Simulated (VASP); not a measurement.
Input of a VASP 6.6.1 run:

POSCAR

```
AlFeO5
1.0
    0.0458320000      0.0538710000      3.2700710000
    3.5195070000     -2.7415880000      1.6359240000
    3.5357840000      2.8159720000     -1.5402140000
Fe Al O
1 1 5
Direct
    0.9373790000      0.9704710000      0.9542720000
    0.9513650000      0.5169450000      0.4925470000
    0.0001010000      0.7401910000      0.7448650000
    0.0556370000      0.2504480000      0.2883260000
    0.4849430000      0.5002930000      0.5116080000
    0.6780570000      0.7965620000      0.1946830000
    0.3493750000      0.2050700000      0.8236700000
```

Contents of INCAR.step1:

```
PREC = Accurate
ENCUT = 520
ISMEAR = -5
SIGMA = 0.1
LREAL = F
LASPH = T
NELM = 100
LMAXMIX = 4
GGA = PE
ALGO = Normal
EDIFF = 1E-4
LWAVE = T
LCHARG = F
```

INCAR.step2

```
PREC = Accurate
ENCUT = 520
EDIFF = 1E-6
ISMEAR = -1
SIGMA = 0.1
LREAL = F
LASPH = T
NELM = 100
ALGO = Normal
ISIF = 2
LWAVE = F
LCHARG = F
LMAXMIX = 4
METAGGA = R2SCAN
LMIXTAU = T
LORBIT = 11
ISTART = 1
```

Contents of KPOINTS:

```
Automatic mesh
0
Gamma
  6 4 4
  0 0 0.5
```

Potentials or basis: VASP PAW PBE potentials, release 64 (Fe, Al, O).

Launch:

```console
$ cat potpaw_PBE.64/Fe/POTCAR potpaw_PBE.64/Al/POTCAR potpaw_PBE.64/O/POTCAR > POTCAR
$ cp INCAR.step1 INCAR
$ mpirun -np 1 vasp_std > vasp.out
$ cp INCAR.step2 INCAR
$ mpirun -np 1 vasp_std > vasp.out
```

(1) Predict the band gap on the k mesh.

(2) Estimate the pressure.

Answers

(1) none (metal or under the smearing width).

(2) 34.7 GPa.

Caveat: the k mesh is coarse (spacing up to 0.37 Å⁻¹), so the values aren't converged; the pressure on the cell as given is tens of GPa; the PAW data sets were made with another functional, which shifts forces and pressure a little; an odd number of electrons without spin polarisation forces a metal; a magnetic or distorted state may lie lower; the run has no spin polarisation; semilocal functionals often make such compounds metallic where correlation or magnetic order opens a gap, which also shifts bond lengths.

Time and hardware: the r2SCAN single point behind this (7 atoms in its input) needed 2.2 min of wall time on one MPI rank of Intel Xeon 6975P-C (Granite Rapids). The host was shared with other jobs, which can slow a run.
